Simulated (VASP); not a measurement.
# SiCN in VASP: single point with PBE+D3(BJ)

Aim: the single point of SiCN with PBE+D3(BJ).

Program: VASP 6.6.1. These are calculated values, not measurements. Logs are shortened: lines on timing, memory, paths and dates and some standing lists are left out, and cuts for length are marked.

**1. The cell of the first run**

The cell holds a slab with vacuum, 3 atoms: a = 3.091 Å, b = 3.091 Å, c = 17.000 Å, α = 90.00°, β = 90.00°, γ = 120.00°.

**2. Single point, PBE+D3(BJ), collinear spin, ferromagnetic start**

INCAR

```
SYSTEM = SiCN
PREC = Accurate
ENCUT = 520
EDIFF = 1E-6
ISMEAR = 0
SIGMA = 0.05
LREAL = .FALSE.
LASPH = .TRUE.
NELM = 200
ALGO = Normal
ISIF = 2
LWAVE = .FALSE.
LCHARG = .FALSE.
ISPIN = 2
MAGMOM = 0 0 3
LORBIT = 11
LDIPOL = .TRUE.
IDIPOL = 3
DIPOL = 0.5 0.5 0.234
GGA = PE
IVDW = 12
NBANDS = 18
GGA_COMPAT = .FALSE.
NELMDL = -8
```

KPOINTS

```
regular mesh
0
G
  9 9 1
  0 0 0
```

POSCAR

```
SiCN
1.0
    3.0912139046      0.0000000000      0.0000000000
   -1.5456069523      2.6770697699      0.0000000000
    0.0000000000      0.0000000000     17.0000000000
C Si N
1 1 1
Direct
    0.3333333333      0.6666666667      0.2352941176
    0.6666666667      0.3333333333      0.2352941176
    1.0000000000      0.0000000000      0.2300000000
```

Potentials or basis: VASP PAW PBE potentials, release 64 (C, Si, N).

Started as:

```
$ cat potpaw_PBE.64/C/POTCAR potpaw_PBE.64/Si/POTCAR potpaw_PBE.64/N/POTCAR > POTCAR
$ mpirun -np 1 vasp_std > vasp.out
```

OUTCAR:

```text
SYSTEM = SiCN
   PREC = Accurate
   ENCUT = 520
   EDIFF = 1E-6
   ISMEAR = 0
   LREAL = .FALSE.
   LASPH = .TRUE.
   NELM = 200
   ISIF = 2
   ISPIN = 2
   LORBIT = 11
   GGA = PE
   IVDW = 12
   NELMDL = -8
 IVDW          = 12

 ion  position               nearest neighbor table
   1  0.333  0.667  0.235-   2 1.78   2 1.78   2 1.78   3 1.79   3 1.79   3 1.79
   2  0.667  0.333  0.235-   1 1.78   1 1.78   1 1.78   3 1.79   3 1.79   3 1.79
   3  0.000  0.000  0.230-   1 1.79   2 1.79   1 1.79   2 1.79   2 1.79   1 1.79

  LATTYP: Found a hexagonal cell.
 ALAT       =     3.0912139046
 C/A-ratio  =     5.4994576644

  Lattice vectors:

 A1 = (   3.0912139046,   0.0000000000,   0.0000000000)
 A2 = (  -1.5456069523,   2.6770697699,   0.0000000000)
 A3 = (   0.0000000000,   0.0000000000,  17.0000000000)

Analysis of symmetry for initial positions (statically):
=====================================================================
 Subroutine PRICEL returns:
 Original cell was already a primitive cell.

 Routine SETGRP: Setting up the symmetry group for a
 hexagonal supercell.

 Subroutine GETGRP returns: Found  6 space group operations
 (whereof  6 operations were pure point group operations)
 out of a pool of 24 trial point group operations.

The static configuration has the point symmetry C_3v.

Analysis of symmetry for dynamics (positions and initial velocities):
=====================================================================
 Subroutine PRICEL returns:
 Original cell was already a primitive cell.

 Routine SETGRP: Setting up the symmetry group for a
 hexagonal supercell.

 Subroutine GETGRP returns: Found  6 space group operations
 (whereof  6 operations were pure point group operations)
 out of a pool of 24 trial point group operations.

The dynamic configuration has the point symmetry C_3v.

Analysis of structural, dynamic, and magnetic symmetry:
=====================================================================
 Subroutine PRICEL returns:
 Original cell was already a primitive cell.

 Routine SETGRP: Setting up the symmetry group for a
 hexagonal supercell.

 Subroutine GETGRP returns: Found  6 space group operations
 (whereof  6 operations were pure point group operations)
 out of a pool of 24 trial point group operations.

The overall configuration has the point symmetry C_3v.

 Subroutine INISYM returns: Found  6 space group operations
 (whereof  6 operations are pure point group operations),
 and found     1 'primitive' translations

----------------------------------------------------------------------------------------

                                     Primitive cell

  volume of cell :     140.6817

  direct lattice vectors                    reciprocal lattice vectors
     3.091213905  0.000000000  0.000000000     0.323497510  0.186771374  0.000000000
    -1.545606952  2.677069770  0.000000000     0.000000000  0.373542749  0.000000000
     0.000000000  0.000000000 17.000000000     0.000000000  0.000000000  0.058823529

  length of vectors
     3.091213905  3.091213905 17.000000000     0.373542749  0.373542749  0.058823529

  position of ions in fractional coordinates (direct lattice)
     0.333333333  0.666666667  0.235294118
     0.666666667  0.333333333  0.235294118
     0.000000000  0.000000000  0.230000000

  ion indices of the primitive-cell ions
   primitive index   ion index
                 1           1
                 2           2
                 3           3

----------------------------------------------------------------------------------------

 KPOINTS: regular mesh

Automatic generation of k-mesh.
 Grid dimensions read from file:
 generate k-points for:    9    9    1

 Generating k-lattice:

  Cartesian coordinates                     Fractional coordinates (reciprocal lattice)
     0.035944168  0.020752375  0.000000000     0.111111111  0.000000000  0.000000000
     0.000000000  0.041504750  0.000000000     0.000000000  0.111111111  0.000000000
     0.000000000  0.000000000  0.058823529     0.000000000  0.000000000  1.000000000

  Length of vectors
     0.041504750  0.041504750  0.058823529

  Shift w.r.t. Gamma in fractional coordinates (k-lattice)
     0.000000000  0.000000000  0.000000000

 Subroutine IBZKPT returns following result:
[... 20 lines left out ...]
   total plane-waves  NPLWV =  72576
   dimension x,y,z NGX =    24 NGY =   24 NGZ =  126
   dimension x,y,z NGXF=    48 NGYF=   48 NGZF=  252
   ions per type =               1   1   1
   NGX,Y,Z   is equivalent  to a cutoff of  12.91, 12.91, 12.32 a.u.
   NGXF,Y,Z  is equivalent  to a cutoff of  25.81, 25.81, 24.64 a.u.
 SYSTEM =  SiCN
   PREC   = accura    normal or accurate (medium, high low for compatibility)
   ISTART =      0    job   : 0-new  1-cont  2-samecut
   ICHARG =      2    charge: 1-file 2-atom 10-const
   ISPIN  =      2    spin polarized calculation?
   LNONCOLLINEAR =      F non collinear calculations
   LSORBIT =      F    spin-orbit coupling
   LASPH  =      T    aspherical Exc in radial PAW
   ENCUT  =  520.0 eV  38.22 Ry    6.18 a.u.   5.75  5.75 31.61*2*pi/ulx,y,z
   NELM   =    200;   NELMIN=  2; NELMDL= -8     # of ELM steps
   EDIFF  = 0.1E-05   stopping-criterion for ELM
   LREAL  =      F    real-space projection
   EDIFFG = 0.1E-04   stopping-criterion for IOM
   NSW    =      0    number of steps for IOM
   IBRION =     -1    ionic relax: 0-MD 1-quasi-New 2-CG
   NFREE  =      0    steps in history (QN), initial steepest desc. (CG)
   ISIF   =      2    stress and relaxation
   ISYM   =      2    0-nonsym 1-usesym 2-fastsym
   POTIM  = 0.5000    time-step for ionic-motion
   TEBEG  =    0.0;   TEEND  =   0.0 temperature during run
   PSTRESS=    0.0 pullay stress
   NELECT =      13.0000    total number of electrons
   NUPDOWN=      -1.0000    fix difference up-down
   EMIN   =  10.00;   EMAX   =-10.00  energy-range for DOS
   EFERMI =   0.00;   METHOD = LEGACY
   ISMEAR =     0;   SIGMA  =   0.05  broadening in eV -4-tet -1-fermi 0-gaus
   EFERMI_NEDOS =   21; number of points for ismear=-14 and -15
   IALGO  =     38    algorithm
   IMIX   =      4    mixing-type and parameters
     AMIX     =   0.40;   BMIX     =  1.00
     AMIX_MAG =   1.60;   BMIX_MAG =  1.00
  volume/ion in A,a.u.               =      46.89       316.46
  Fermi-wavevector in a.u.,A,eV,Ry     =   0.740133  1.398649  7.453239  0.547798
  Thomas-Fermi vector in A             =   1.834463
   LORBIT       =     11    0 simple, 1 ext, 2 COOP (PROOUT), +10 PAW based schemes
   GGA     = PE    functional components
   LHFCALC =     F    Hartree Fock is set to
   AEXX    =    0.0000 exact exchange contribution
   IVDW    =    12    specifies the selected vdW correction
   LEPSILON=     F    determine dielectric tensor
   LRPA    =     F    only Hartree local field effects (RPA)
 spin polarized calculation
 Gauss-broadening in eV      SIGMA  =   0.05
  energy-cutoff  :      520.00
  volume of cell :      140.68
 maximum number of plane-waves:      3804
 NGX is ok and might be reduce to    24
   NGX = 11   NGY = 11   NGZ = 63

 dipolmoment           0.000000      0.000000     -0.000025 electrons x Angstroem

 number of electron      12.9999999 magnetization      -0.0000025

 number of electron      12.9999999 magnetization       0.0000130

 dipolmoment           0.000000      0.000000      0.009297 electrons x Angstroem

 Free energy of the ion-electron system (eV)
  ---------------------------------------------------
  ext. energy  EPLUGINS =         0.00000000
  ---------------------------------------------------
  free energy    TOTEN  =       -13.66612490 eV

  energy without entropy =      -13.66540887  energy(sigma->0) =      -13.66576688

 E-fermi :  -0.6248     XC(G=0):  -2.8250

 val. band max:       -0.6458409104   @ k =   0.3333   0.3333   0.0000
 cond. band min:      -0.5319370458   @ k =   0.3333   0.2222   0.0000
 fundamental gap:      0.1139038647
 Fermi energy:        -0.6248145833

 spin component 1

 k-point     1 :       0.0000    0.0000    0.0000
  band No.  band energies     occupation
      1     -22.6201      1.00000
      2      -9.4524      1.00000
      3      -9.0400      1.00000
      4      -9.0400      1.00000
      5      -6.3516      1.00000
      6      -4.2278      1.00000
[... 228 lines left out ...]
      4      -5.4346      1.00000
      5      -3.5461      1.00000
      6      -1.3991      1.00000
[... 10 lines left out ...]
     17       9.5829      0.00000
     18       9.5876      0.00000
 Fermi energy:        -0.6248145833

 spin component 2

 k-point     1 :       0.0000    0.0000    0.0000
  band No.  band energies     occupation
      1     -22.6201      1.00000
      2      -9.4524      1.00000
      3      -9.0400      1.00000
      4      -9.0400      1.00000
      5      -6.3516      1.00000
      6      -4.2278      1.00000
[... 229 lines left out ...]
      5      -3.5461      1.00000
      6      -1.3991      1.00000
[... 10 lines left out ...]
     17       9.5793      0.00000
     18       9.5837      0.00000

------------------------ aborting loop because EDIFF is reached ----------------------------------------

 vacuum level on the upper side and lower side of the slab       (xc-potential included)         0.094        -0.103

 Edisp (eV)   -0.37125

 E8    (eV) :    -0.1376

  FORCE on cell =-STRESS in cart. coord.  units (eV):
  Direction    XX          YY          ZZ          XY          YZ          ZX
  --------------------------------------------------------------------------------------
  -------------------------------------------------------------------------------------
  Total      21.44219    21.44219     0.11385    -0.00000     0.00000    -0.00000
  in kB     244.19798   244.19798     1.29662    -0.00000     0.00000    -0.00000
  external pressure =      163.23 kB  Pullay stress =        0.00 kB

 VOLUME and BASIS-vectors are now :
 -----------------------------------------------------------------------------
  energy-cutoff  :      520.00
  volume of cell :      140.68
      direct lattice vectors                 reciprocal lattice vectors
     3.091213905  0.000000000  0.000000000     0.323497510  0.186771374  0.000000000
    -1.545606952  2.677069770  0.000000000     0.000000000  0.373542749  0.000000000
     0.000000000  0.000000000 17.000000000     0.000000000  0.000000000  0.058823529

 POSITION                                       TOTAL-FORCE (eV/Angst)
 -----------------------------------------------------------------------------------
     -0.00000      1.78471      4.00000        -0.000000     -0.000000      1.034362
      1.54561      0.89236      4.00000         0.000000      0.000000      0.530263
      0.00000      0.00000      3.91000         0.000000      0.000000     -1.564625
 -----------------------------------------------------------------------------------
    total drift:                               -0.000000      0.000000     -0.000186

  FREE ENERGIE OF THE ION-ELECTRON SYSTEM (eV)
  ---------------------------------------------------
  free  energy   TOTEN  =       -14.0373711829 eV

  energy  without entropy=      -14.0366551533  energy(sigma->0) =      -14.03701317

 vacuum level on the upper side and lower side of the slab         2.485         2.281

 total charge

# of ion       s       p       d       tot
------------------------------------------
    1        0.977   1.547   0.000   2.524
    2        0.750   1.072   0.000   1.822
    3        1.383   2.408   0.000   3.791
--------------------------------------------------
tot          3.110   5.027   0.000   8.137

 magnetization (x)

# of ion       s       p       d       tot
------------------------------------------
    1       -0.000  -0.000   0.000  -0.000
    2        0.000   0.000   0.000   0.000
    3       -0.000  -0.000   0.000  -0.000
--------------------------------------------------
tot          0.000   0.000   0.000   0.000
```

It took 2.8 min on 1 thread of Intel Xeon 8481C, shared host; peak memory 0.33 GiB.

What came out:

- Free energy: -14.0374 eV
- Largest force: 1.565 eV/Å
- Net moment: 0.00 μB per cell
- Valence electrons inside the program's atomic spheres: C 2.52; Si 1.82; N 3.79
- Dispersion energy per atom: -0.124 eV

Forces on the atoms (eV/Å):
```
C    0.000  0.000  1.034
Si   0.000  0.000  0.530
N    0.000  0.000 -1.565
```

Levels at points of the mesh, in eV from the Fermi level:
Spin up:
```
           k point  band 4  band 5  band 6  band 7  band 8  band 9  band 10  band 11
(0.00, 0.00, 0.00)   -8.42   -5.73   -3.60   -3.60    0.59    1.68     2.79     3.10
```
Spin down:
```tsv
k point	band 3	band 4	band 5	band 6	band 7	band 8	band 9	band 10	band 11	band 12
(0.00, 0.00, 0.00)	-8.42	-8.42	-5.73	-3.60	-3.60	0.59	1.68	2.78	3.09	4.35
```
